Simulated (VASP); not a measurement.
OSZICAR of a VASP run on Y (hcp):

OSZICAR:
```
       N       E                     dE             d eps       ncg     rms          rms(c)
DAV:   1     0.837640281281E+02    0.83764E+02   -0.11110E+04  3720   0.130E+03
DAV:   2    -0.603612208692E+01   -0.89800E+02   -0.88993E+02  4616   0.275E+02
DAV:   3    -0.131250105337E+02   -0.70889E+01   -0.70269E+01  7144   0.466E+01
DAV:   4    -0.132666033994E+02   -0.14159E+00   -0.14153E+00  4163   0.742E+00
DAV:   5    -0.132708125751E+02   -0.42092E-02   -0.42091E-02  5480   0.963E-01    0.311E+01
DAV:   6    -0.128962987732E+02    0.37451E+00   -0.48621E-01  3727   0.487E+00    0.193E+01
DAV:   7    -0.128223177575E+02    0.73981E-01   -0.93709E-01  4544   0.625E+00    0.180E+00
DAV:   8    -0.128119090652E+02    0.10409E-01   -0.18750E-01  4581   0.276E+00    0.145E+00
DAV:   9    -0.128107386584E+02    0.11704E-02   -0.33031E-03  5651   0.408E-01    0.300E-01
DAV:  10    -0.128108288679E+02   -0.90209E-04   -0.22873E-03  3825   0.498E-01    0.478E-01
DAV:  11    -0.128107171393E+02    0.11173E-03   -0.22947E-04  4016   0.156E-01    0.323E-02
DAV:  12    -0.128107139300E+02    0.32093E-05   -0.28611E-05  4340   0.529E-02    0.272E-02
DAV:  13    -0.128107154416E+02   -0.15116E-05   -0.62717E-06  4091   0.266E-02    0.127E-03
DAV:  14    -0.128107155163E+02   -0.74624E-07   -0.18033E-07  4283   0.230E-03
   1 F= -.12810716E+02 E0= -.12811401E+02  d E =0.205600E-02
```

Question: Which electronic solver shows in the log?

Answer: It is blocked Davidson (ALGO = Normal, or the opening steps of other solvers). The INCAR had ALGO = Normal.

Question: Can the final energy be trusted as converged?

Answer: Self-consistency was reached. It stopped with EDIFF = 1E-7, NELM = 100 (PBE GGA, plane waves, VASP's PBE PAW potentials (set 64)).

The compound is Y in the hcp structure. This cell was strained or had an atom moved on purpose.
